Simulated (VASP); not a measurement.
VASP runs on SrTe (space group Fm-3m) share one base input (PBE GGA, plane waves, VASP's PBE PAW potentials (set 64)) and change the settings named in each case.

### POSCAR
```
SrTe
1
    0.0000000000     3.3944270000     3.3944270000
    3.3944270000     0.0000000000     3.3944270000
    3.3944270000     3.3944270000     0.0000000000
Sr Te
1 1
Direct
  0.0000000000   0.0000000000   0.0000000000
  0.5000000000   0.5000000000   0.5000000000
```

**INCAR**
```
# general
SYSTEM   =  SrTe
PREC     =  Accurate
ENCUT    =  300
LREAL    =  .False.
LASPH    =  .True.

# electronic loop
EDIFF    =  1E-6
NELM     =  100
ALGO     =  Normal
LMAXMIX  =  4

# smearing
ISMEAR   =  0
SIGMA    =  0.01

# functional
GGA      =  PE

# ions
ISIF     =  2

# output
LWAVE    =  .False.
LCHARG   =  .False.
```

**KPOINTS**
```
K-points
0
G
  9 9 9
```

POTCAR, in this order: Sr_sv Te (PBE.64 set). Program: vasp_std.

```csv
change,E(σ→0) (eV/atom),pressure (GPa)
base run,-4.1313,-0.92
"GGA removed, POTCAR Sr_sv Te (LDA.64 set)",-4.5790,[?]
"GGA_COMPAT = .FALSE., LNONCOLLINEAR = .TRUE., LSORBIT = .TRUE., MAGMOM = 0.0 0.0 0.0 0.0 0.0 0.0, program vasp_ncl",-4.2201,-0.90
KPOINTS 4×4×4 Γ-centred mesh,-4.1250,-0.85
```

**Question.** Fill in the missing entries.

**Answer.** 
- GGA removed, POTCAR Sr_sv Te (LDA.64 set), pressure (GPa): -3.56

Energies of different potentials or functionals have different zeros.  Unless said otherwise, spin-orbit coupling is left out, though it shifts the bands of the heavy elements here. At 300 eV the pressure can carry a Pulay error.

Left out are runs that ran out of time, are held back, or changed the cell or the kind of run, fixed moments of cells without a moment, rows past the twelfth, gaps on odd meshes, pressures of charged cells and columns that move by less than the noise.

The structure comes from a computed database's SrTe entry; how it stands against other phases isn't given here. The cell was not relaxed at this level, its lattice was scaled by up to 2.5 %.
